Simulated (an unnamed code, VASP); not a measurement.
# ReAu2 (Au-Re-Au stack, (100) layers): VASP beside the unnamed code

Wanted: the spread between two codes on one cell, functional and k mesh. The cell is taken from a series of runs on this material, whose earlier steps may have relaxed, scaled, displaced or heated it; both programs get it as it stands.

Main program and level: unnamed code; plane waves, with VASP 6.6.1 beside it; PBE.

## Step 1: The starting structure

The cell holds 3 atoms: 2 Au and 1 Re. Cell: a = 2.728 Å, b = 2.728 Å, c = 31.578 Å, α = 90.0°, β = 90.0°, γ = 90.0°. It derives from ReAu2. Vacuum lies along c.

## Step 2: VASP: zone-centre phonons, PBE

Second derivatives magnify differences that forces hide, and they need a tight electronic threshold.

Lines of VASP's logs that name or quote its potential files are left out.

The input, INCAR:

```
SYSTEM = ReAu2
PREC = Accurate
ENCUT = 600
EDIFF = 1E-08
NELM = 120
ISMEAR = 1
SIGMA = 0.2
LREAL = .FALSE.
ALGO = Normal
GGA = PE
NBANDS = 20
LASPH = .TRUE.
LORBIT = 11
LWAVE = .FALSE.
LCHARG = .FALSE.
ISIF = 2
IBRION = 8
GGA_COMPAT = .FALSE.
NELMDL = -8
KPAR = 2
```

The input, POSCAR:

```
ReAu2
1.0
    2.7283325482      0.0000000000      0.0000000000
    0.0000000000      2.7283325482      0.0000000000
    0.0000000000      0.0000000000     31.5776804790
Au Re
2 1
Direct
    0.0000000000      0.0000000000      0.1690811670
    0.0000000000      0.0000000000      0.3024176820
    0.5000000000      0.5000000000      0.2357494245
```

The input, KPOINTS:

```
Automatic mesh
0
Gamma
6 6 1
0 0 0
```

PAW data sets: Au and Re (PBE family, release 64).

Command:

```sh
$ mpirun -np 2 vasp_std
```

Numbers of over 12 decimals in the logs are rounded to 6 here.

Output:

```text
[banner, memory and clock lines left out]
running    2 mpi-ranks, on    1 nodes
 distrk:  each k-point on    1 cores,    2 groups
 distr:  one band on    1 cores,    1 groups

 POSCAR found type information on POSCAR AuRe
 POSCAR found :  2 types and       3 ions
 LDA part: xc-table for (Slater+PW92), standard interpolation
 POSCAR, INCAR and KPOINTS ok, starting setup
 FFT: planning ... GRIDC
 FFT: planning ... GRID_SOFT
 FFT: planning ... GRID
 WAVECAR not read
 entering main loop
       N       E                     dE             d eps       ncg     rms          rms(c)
DAV:   1     0.172055524073E+03    0.17206E+03   -0.11974E+04   604   0.126E+03
DAV:   2    -0.809052515829E+01   -0.18015E+03   -0.17038E+03   688   0.259E+02
DAV:   3    -0.176442226270E+02   -0.95537E+01   -0.90002E+01   632   0.680E+01
DAV:   4    -0.179277605480E+02   -0.28354E+00   -0.27273E+00   620   0.956E+00
DAV:   5    -0.179370823033E+02   -0.93218E-02   -0.91691E-02   616   0.167E+00
DAV:   6    -0.179374688335E+02   -0.38653E-03   -0.37807E-03   600   0.385E-01
DAV:   7    -0.179374909958E+02   -0.22162E-04   -0.22108E-04   648   0.889E-02
DAV:   8    -0.179374913928E+02   -0.39701E-06   -0.39690E-06   584   0.892E-03    0.257E+01
DAV:   9    -0.166994720395E+02    0.12380E+01   -0.32730E+00   600   0.162E+01    0.124E+01
DAV:  10    -0.166375172630E+02    0.61955E-01   -0.13804E+00   696   0.263E+01    0.311E+00
DAV:  11    -0.258042282180E+02   -0.91667E+01   -0.92331E+01   688   0.348E+01BRMIX: very serious problems
 the old and the new charge density differ
 old charge density:    29.00000 new   29.00572
BRMIX: very serious problems
 the old and the new charge density differ
 old charge density:    29.00000 new   29.00572
    0.496E+00
DAV:  12    -0.165110879834E+02    0.92931E+01   -0.10119E+02   664   0.222E+01BRMIX: very serious problems
 the old and the new charge density differ
 old charge density:    29.00572 new   29.00000
BRMIX: very serious problems
 the old and the new charge density differ
 old charge density:    29.00572 new   29.00000
    0.774E-01
DAV:  13    -0.165147504686E+02   -0.36625E-02   -0.49020E-02   656   0.178E+00    0.480E-01
DAV:  14    -0.165142285842E+02    0.52188E-03   -0.34440E-03   656   0.114E+00    0.171E-01
DAV:  15    -0.165143530445E+02   -0.12446E-03   -0.42597E-04   636   0.175E-01    0.589E-02
DAV:  16    -0.165143699470E+02   -0.16902E-04   -0.29925E-05   652   0.755E-02    0.292E-02
DAV:  17    -0.165143774110E+02   -0.74640E-05   -0.22820E-05   584   0.543E-02    0.616E-03
DAV:  18    -0.165143785112E+02   -0.11002E-05   -0.29862E-06   664   0.108E-02    0.383E-03
DAV:  19    -0.165143781586E+02    0.35264E-06   -0.19018E-06   556   0.129E-02    0.161E-03
DAV:  20    -0.165143801080E+02   -0.19494E-05   -0.16361E-07   636   0.439E-03    0.114E-03
DAV:  21    -0.165143829057E+02   -0.27977E-05   -0.34590E-07   460   0.392E-03    0.965E-04
DAV:  22    -0.165143834042E+02   -0.49853E-06   -0.10295E-07   448   0.906E-04    0.576E-04
DAV:  23    -0.165143842925E+02   -0.88828E-06   -0.11286E-07   424   0.256E-03    0.426E-04
DAV:  24    -0.165143848897E+02   -0.59723E-06   -0.34224E-08   372   0.109E-03    0.390E-04
DAV:  25    -0.165143850367E+02   -0.14698E-06   -0.19548E-08   324   0.782E-04    0.217E-04
DAV:  26    -0.165143851541E+02   -0.11737E-06   -0.70432E-09   312   0.108E-03    0.238E-04
DAV:  27    -0.165143851861E+02   -0.31980E-07   -0.51632E-09   284   0.533E-04    0.489E-05
DAV:  28    -0.165143851911E+02   -0.50177E-08   -0.45729E-09   256   0.494E-04
   1 F= -.16514385E+02 E0= -.16517776E+02  d E =0.101719E-01
 Linear response reoptimize wavefunctions to high precision
DAV:   1    -0.165143852108E+02   -0.19730E-07   -0.48170E-09   304   0.433E-04
DAV:   2    -0.165143852109E+02   -0.83674E-10   -0.41950E-09   268   0.362E-04
DAV:   3    -0.165143852110E+02   -0.87311E-10   -0.41438E-09   248   0.298E-04
 Linear response DOF=           4
 Linear response progress:
  Degree of freedom:   1/  4
       N       E                     dE             d eps       ncg     rms          rms(c)
RMM:   1    -0.270231023737E+00   -0.27023E+00   -0.22479E-01  1322   0.444E+00
RMM:   2    -0.269880022225E+00    0.35100E-03   -0.57914E-03  1037   0.104E+00    0.929E-02
RMM:   3    -0.269591582935E+00    0.28844E-03   -0.10966E-03  1266   0.239E-01    0.573E-02
RMM:   4    -0.269164400234E+00    0.42718E-03   -0.54063E-04  1262   0.130E-01    0.156E-02
RMM:   5    -0.269164205207E+00    0.19503E-06   -0.10804E-05  1208   0.290E-02    0.910E-03
RMM:   6    -0.269113624194E+00    0.50581E-04   -0.63390E-06  1247   0.159E-02    0.510E-03
RMM:   7    -0.269098125058E+00    0.15499E-04   -0.62155E-07  1234   0.614E-03    0.772E-04
RMM:   8    -0.269089337158E+00    0.87879E-05   -0.87914E-08  1220   0.177E-03    0.395E-04
RMM:   9    -0.269086031163E+00    0.33060E-05   -0.36185E-08  1159   0.793E-04    0.234E-04
RMM:  10    -0.269084452781E+00    0.15784E-05    0.65014E-08  1201   0.414E-04    0.659E-05
RMM:  11    -0.269084301120E+00    0.15166E-06    0.21345E-07  1283   0.120E-04    0.294E-05
RMM:  12    -0.269084306930E+00   -0.58097E-08   -0.72714E-10  1197   0.449E-05    0.854E-06
 first order change of Fermi-energy  -0.72453E-03
 force on displaced ion       1 direction 1 :  -2.142   0.000  -0.006
 Linear response progress:
  Degree of freedom:   2/  4
       N       E                     dE             d eps       ncg     rms          rms(c)
RMM:   1    -0.335580708607E+00   -0.33558E+00   -0.10122E-01   588   0.107E+01
RMM:   2    -0.351999198917E+00   -0.16418E-01   -0.35414E-02   765   0.158E+00    0.231E-01
RMM:   3    -0.352377112019E+00   -0.37791E-03   -0.32982E-03   759   0.471E-01    0.257E-01
RMM:   4    -0.352129071790E+00    0.24804E-03   -0.24367E-04   718   0.135E-01    0.172E-01
RMM:   5    -0.352715751720E+00   -0.58668E-03   -0.74914E-04   808   0.161E-01    0.687E-02
RMM:   6    -0.352543068781E+00    0.17268E-03   -0.10922E-04   699   0.959E-02    0.268E-02
RMM:   7    -0.352504987709E+00    0.38081E-04   -0.16717E-05   701   0.543E-02    0.926E-03
RMM:   8    -0.352424050316E+00    0.80937E-04   -0.72653E-06   795   0.186E-02    0.296E-03
RMM:   9    -0.352388769982E+00    0.35280E-04   -0.85396E-07   810   0.580E-03    0.111E-03
RMM:  10    -0.352384667531E+00    0.41025E-05    0.57035E-07   729   0.238E-03    0.236E-04
RMM:  11    -0.352383058573E+00    0.16090E-05    0.23568E-07   832   0.638E-04    0.130E-04
RMM:  12    -0.352382599303E+00    0.45927E-06   -0.17358E-07   851   0.214E-04    0.615E-05
RMM:  13    -0.352382397980E+00    0.20132E-06   -0.46969E-08   767   0.191E-04    0.497E-05
RMM:  14    -0.352383208926E+00   -0.81095E-06   -0.55355E-08   891   0.218E-04    0.369E-05
RMM:  15    -0.352383236370E+00   -0.27444E-07    0.17500E-08   804   0.734E-05    0.192E-05
RMM:  16    -0.352383525299E+00   -0.28893E-06    0.14987E-07   884   0.803E-05    0.586E-06
RMM:  17    -0.352383529453E+00   -0.41547E-08    0.67695E-08   808   0.197E-05    0.346E-06
 first order change of Fermi-energy   0.30628E-01
 force on displaced ion       1 direction 3 :   0.000   0.000  -5.246
 Linear response progress:
  Degree of freedom:   3/  4
       N       E                     dE             d eps       ncg     rms          rms(c)
RMM:   1    -0.878351151026E-01   -0.87835E-01   -0.39378E+00   724   0.108E+02
RMM:   2    -0.147371829710E+00   -0.59537E-01   -0.63769E-02  1196   0.183E+00    0.122E-01
RMM:   3    -0.147167096426E+00    0.20473E-03   -0.10114E-03  1242   0.223E-01    0.712E-02
RMM:   4    -0.146655410095E+00    0.51169E-03   -0.58214E-04  1239   0.182E-01    0.113E-02
RMM:   5    -0.146682732910E+00   -0.27323E-04   -0.18311E-05  1360   0.360E-02    0.774E-03
RMM:   6    -0.146693608048E+00   -0.10875E-04   -0.33021E-06  1244   0.220E-02    0.171E-03
RMM:   7    -0.146687704810E+00    0.59032E-05   -0.63021E-08  1282   0.648E-03    0.104E-03
RMM:   8    -0.146684504653E+00    0.32002E-05   -0.29900E-07  1245   0.274E-03    0.439E-04
RMM:   9    -0.146681266771E+00    0.32379E-05   -0.10215E-07  1447   0.703E-04    0.873E-05
RMM:  10    -0.146681566471E+00   -0.29970E-06   -0.13498E-07  1280   0.369E-04    0.338E-05
RMM:  11    -0.146681488749E+00    0.77722E-07   -0.47361E-08  1370   0.108E-04    0.121E-05
RMM:  12    -0.146681517572E+00   -0.28823E-07   -0.35978E-08  1295   0.348E-05    0.516E-06
RMM:  13    -0.146681501010E+00    0.16562E-07   -0.28688E-08  1382   0.129E-05    0.189E-06
RMM:  14    -0.146681502560E+00   -0.15497E-08    0.23526E-09  1305   0.590E-06    0.880E-07
 first order change of Fermi-energy   0.66877E-03
 force on displaced ion       3 direction 1 :  -4.154   0.000   0.000
 Linear response progress:
  Degree of freedom:   4/  4
       N       E                     dE             d eps       ncg     rms          rms(c)
RMM:   1    -0.150703632598E+00   -0.15070E+00   -0.41262E+00   472   0.106E+02
RMM:   2    -0.215098543191E+00   -0.64395E-01   -0.77826E-02   728   0.212E+00    0.195E-01
RMM:   3    -0.214449481669E+00    0.64906E-03    0.16397E-03   802   0.371E-01    0.326E-01
RMM:   4    -0.214206422617E+00    0.24306E-03    0.93166E-04   836   0.917E-02    0.242E-01
RMM:   5    -0.213925769284E+00    0.28065E-03    0.12405E-04   851   0.119E-01    0.133E-02
RMM:   6    -0.213963552978E+00   -0.37784E-04    0.15959E-04   888   0.182E-02    0.557E-03
RMM:   7    -0.213979057998E+00   -0.15505E-04    0.73557E-06   788   0.108E-02    0.124E-03
RMM:   8    -0.213976417533E+00    0.26405E-05    0.17973E-06   869   0.257E-03    0.579E-04
RMM:   9    -0.213975346018E+00    0.10715E-05   -0.14647E-06   804   0.144E-03    0.363E-04
RMM:  10    -0.213974738928E+00    0.60709E-06    0.48112E-08   870   0.846E-04    0.258E-04
RMM:  11    -0.213975245057E+00   -0.50613E-06    0.84950E-07   890   0.610E-04    0.169E-04
RMM:  12    -0.213974742553E+00    0.50250E-06    0.23608E-06   903   0.744E-04    0.130E-04
RMM:  13    -0.213974680650E+00    0.61903E-07    0.40462E-06   916   0.423E-04    0.430E-05
RMM:  14    -0.213974761883E+00   -0.81233E-07    0.19695E-06   942   0.159E-04    0.537E-05
RMM:  15    -0.213974690588E+00    0.71295E-07    0.82562E-07   925   0.103E-04    0.211E-05
RMM:  16    -0.213974709076E+00   -0.18487E-07    0.41841E-07   964   0.899E-05    0.107E-05
RMM:  17    -0.213974703803E+00    0.52728E-08    0.23154E-07   940   0.291E-05    0.330E-06
RMM:  18    -0.213974698957E+00    0.48455E-08   -0.23195E-08   928   0.149E-05    0.222E-06
 first order change of Fermi-energy   0.45612E-04
 force on displaced ion       3 direction 3 :   0.000   0.000  -9.253
 Linear response finished
```

From OUTCAR (step 2):

```text
ion  position               nearest neighbor table
   1  0.000  0.000  0.169-   3 2.86   3 2.86   3 2.86   3 2.86
   2  0.000  0.000  0.302-   3 2.86   3 2.86   3 2.86   3 2.86
   3  0.500  0.500  0.236-   1 2.86   2 2.86   1 2.86   2 2.86   1 2.86   2 2.86   1 2.86   2 2.86

  LATTYP: Found a simple tetragonal cell.
 ALAT       =     2.7283325482
 C/A-ratio  =    11.5739851800

 Subroutine GETGRP returns: Found 16 space group operations
 (whereof  8 operations were pure point group operations)

The static configuration has the point symmetry C_4v.
 The point group associated with its full space group is D_4h.

 Found     10 irreducible k-points:

   k-points           NKPTS =     10   k-points in BZ     NKDIM =     10   number of bands    NBANDS=     20

   dimension x,y,z NGX =    24 NGY =   24 NGZ =  252
   dimension x,y,z NGXF=    48 NGYF=   48 NGZF=  504

   ENCUT  =  600.0 eV  44.10 Ry    6.64 a.u.   5.45  5.45 63.07*2*pi/ulx,y,z

   NELECT =      29.0000    total number of electrons

 k-points in reciprocal lattice and weights: Automatic mesh
   0.00000000  0.00000000  0.00000000       0.028
   0.16666667  0.00000000  0.00000000       0.111
   0.33333333  0.00000000  0.00000000       0.111
   0.50000000  0.00000000  0.00000000       0.056
   0.16666667  0.16666667  0.00000000       0.111
   0.33333333  0.16666667  0.00000000       0.222
   0.50000000  0.16666667  0.00000000       0.111
   0.33333333  0.33333333  0.00000000       0.111
   0.50000000  0.33333333  0.00000000       0.111
   0.50000000  0.50000000  0.00000000       0.028

 average (electrostatic) potential at core
       1 -75.8937       2 -75.8937       3 -50.0850

  Total       -0.2250819     -0.2250819      0.7741555      0.0000000      0.0000000      0.0000000
  in kB       -1.5341801     -1.5341801      5.2767188      0.0000000      0.0000000      0.0000000
  external PRESSURE =       0.7361196 kB  Pullay stress =       0.0000000 kB

  energy-cutoff  :      600.00
  volume of cell :      235.06
      direct lattice vectors                 reciprocal lattice vectors
     2.728332548  0.000000000  0.000000000     0.366524235  0.000000000  0.000000000
     0.000000000  2.728332548  0.000000000     0.000000000  0.366524235  0.000000000
     0.000000000  0.000000000 31.577680479     0.000000000  0.000000000  0.031667937

 POSITION                                       TOTAL-FORCE (eV/Angst)
 -----------------------------------------------------------------------------------
      0.00000      0.00000      5.33919         0.000000     -0.000000     -0.186360
      0.00000      0.00000      9.54965         0.000000      0.000000      0.186360
      1.36417      1.36417      7.44442        -0.000000      0.000000     -0.000000
 -----------------------------------------------------------------------------------
    total drift:                                0.000000     -0.000000     -0.000023

 Eigenvectors and eigenvalues of the dynamical matrix
 ----------------------------------------------------

   1 f  =    4.229088 THz    26.572146 2PiTHz  141.067203 cm-1    17.490096 meV
             X         Y         Z           dx          dy          dz
      0.000000  0.000000  5.339191     0.000000    0.000000   -0.400618
      0.000000  0.000000  9.549649     0.000000    0.000000   -0.400618
      1.364166  1.364166  7.444420    -0.000000   -0.000000    0.824021

   2 f  =    2.835019 THz    17.812950 2PiTHz   94.566055 cm-1    11.724691 meV
             X         Y         Z           dx          dy          dz
      0.000000  0.000000  5.339191    -0.387687   -0.102417   -0.000000
      0.000000  0.000000  9.549649    -0.387687   -0.102417    0.000000
      1.364166  1.364166  7.444420     0.796343    0.210373    0.000000

   3 f  =    2.835019 THz    17.812950 2PiTHz   94.566055 cm-1    11.724691 meV
             X         Y         Z           dx          dy          dz
      0.000000  0.000000  5.339191    -0.102417    0.387687   -0.000000
      0.000000  0.000000  9.549649    -0.102417    0.387687    0.000000
      1.364166  1.364166  7.444420     0.210373   -0.796343   -0.000000

   4 f  =    2.697785 THz    16.950681 2PiTHz   89.988410 cm-1    11.157136 meV
             X         Y         Z           dx          dy          dz
      0.000000  0.000000  5.339191     0.000000   -0.000000   -0.707107
      0.000000  0.000000  9.549649     0.000000   -0.000000    0.707107
      1.364166  1.364166  7.444420    -0.000000    0.000000    0.000000

   5 f  =    1.652886 THz    10.385392 2PiTHz   55.134356 cm-1     6.835786 meV
             X         Y         Z           dx          dy          dz
      0.000000  0.000000  5.339191    -0.022683   -0.706743    0.000000
      0.000000  0.000000  9.549649     0.022683    0.706743   -0.000000
      1.364166  1.364166  7.444420    -0.000000   -0.000000    0.000000

   6 f  =    1.652886 THz    10.385392 2PiTHz   55.134356 cm-1     6.835786 meV
             X         Y         Z           dx          dy          dz
      0.000000  0.000000  5.339191     0.706743   -0.022683   -0.000000
      0.000000  0.000000  9.549649    -0.706743    0.022683    0.000000
      1.364166  1.364166  7.444420    -0.000000   -0.000000    0.000000

   7 f/i=    0.000091 THz     0.000574 2PiTHz    0.003050 cm-1     0.000378 meV
             X         Y         Z           dx          dy          dz
      0.000000  0.000000  5.339191    -0.000000    0.000000    0.582671
      0.000000  0.000000  9.549649    -0.000000    0.000000    0.582671
      1.364166  1.364166  7.444420    -0.000000    0.000000    0.566560

   8 f/i=    0.001855 THz     0.011657 2PiTHz    0.061884 cm-1     0.007673 meV
             X         Y         Z           dx          dy          dz
      0.000000  0.000000  5.339191     0.579921    0.053867   -0.000000
      0.000000  0.000000  9.549649     0.579921    0.053867   -0.000000
      1.364166  1.364166  7.444420     0.564650    0.052449   -0.000000

   9 f/i=    0.001855 THz     0.011657 2PiTHz    0.061884 cm-1     0.007673 meV
             X         Y         Z           dx          dy          dz
      0.000000  0.000000  5.339191    -0.053867    0.579921   -0.000000
      0.000000  0.000000  9.549649    -0.053867    0.579921   -0.000000
      1.364166  1.364166  7.444420    -0.052449    0.564650   -0.000000

 ELASTIC MODULI CONTR FROM IONIC RELAXATION (kBar)
 Direction    XX          YY          ZZ          XY          YZ          ZX
 --------------------------------------------------------------------------------
 XX        -229.4476   -229.4476   -280.6630      0.0000     -0.0000      0.0000
 YY        -229.4476   -229.4476   -280.6630      0.0000     -0.0000      0.0000
 ZZ        -280.6630   -280.6630   -343.3104      0.0000     -0.0000      0.0000
 XY           0.0000      0.0000      0.0000      0.0000      0.0000      0.0000
 YZ          -0.0000     -0.0000     -0.0000      0.0000    -60.2124     -0.0000
 ZX           0.0000      0.0000      0.0000      0.0000     -0.0000    -72.5021
 --------------------------------------------------------------------------------
```

The data set Re keeps the semicore shell frozen, which is cheaper and a little less accurate.

(Continued in part 2 of 2.)

[Lines on the potential files, build, host, timing and source positions are cut from VASP's logs without a mark.]

[Logs are printed without paths, hosts, clocks, repeated set-up lines and the standing remarks that a program may print on its own settings, such as how far it seeks lower states.]

[Hosts, paths, dates, database ids (printed as entryN), source tags and the programs' standing remarks are cut or masked in the printed files.]

[VASP runs that did not converge can be left out without a line of their own.]
